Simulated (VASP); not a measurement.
Here is a VASP 6.6.1 calculation.

File INCAR:

```
SYSTEM = LiBiSe2
PREC     = Accurate       ! precision mode
ENCUT    = 520            ! plane-wave cutoff, eV
EDIFF    = 1E-6           ! SCF threshold, eV
ISMEAR   = -1             ! smearing method
SIGMA    = 0.02           ! smearing width, eV
LREAL    = .FALSE.        ! projectors in reciprocal space
LASPH    = .TRUE.         ! aspherical terms in the spheres
NELM     = 80             ! most SCF steps
ALGO     = Fast           ! electronic algorithm
ISIF     = 2              ! what is computed and relaxed
LWAVE    = .FALSE.        ! write WAVECAR
LCHARG   = .FALSE.        ! write CHGCAR
GGA      = PE             ! functional
NBANDS   = 23             ! bands
```

The input KPOINTS:

```
Automatic mesh
0
G
  8 8 8
  0 0 0
```

POSCAR

```
LiBiSe2
1.0
    2.0389179730      1.1529315789      6.6134011388
   -2.0808998737      1.2256463639      6.6134011388
    0.0419819007     -2.3785779428      6.6134011388
Li Bi Se
1 1 2
Direct
    1.0000000000      0.0000000000      0.0000000000
    0.5000000000      0.5000000000      0.5000000000
    0.2610918559      0.2477121167      0.2542388813
    0.7389081441      0.7522878833      0.7457611187
```

Potentials or basis: VASP PAW PBE potentials, release 64 (Li_sv, Bi_d, Se).

Command:

```bash
$ cat potpaw_PBE.64/Li_sv/POTCAR potpaw_PBE.64/Bi_d/POTCAR potpaw_PBE.64/Se/POTCAR > POTCAR
$ mpirun -np 1 vasp_std > vasp.out
```

Question: Predict the band gap on the k mesh.

Answer: 1.04 eV, direct.

Question: Estimate the largest force.

Answer: 0.148 eV/Å.

Forces in eV/Å, atoms in the order of the input:
```
Li   0.000  0.000  0.000
Bi   0.000  0.000  0.000
Se   0.004 -0.001  0.148
Se  -0.004  0.001 -0.148
```

Caveat: spin-orbit coupling is left out, which as a rule narrows the gap of such compounds by several tenths of an eV. A k mesh can miss the band edges.

The PBE single point behind this (4 atoms in its input) took 49 min of wall time on one MPI rank of Intel Xeon Platinum 8559C (Emerald Rapids). The host was shared with other jobs.
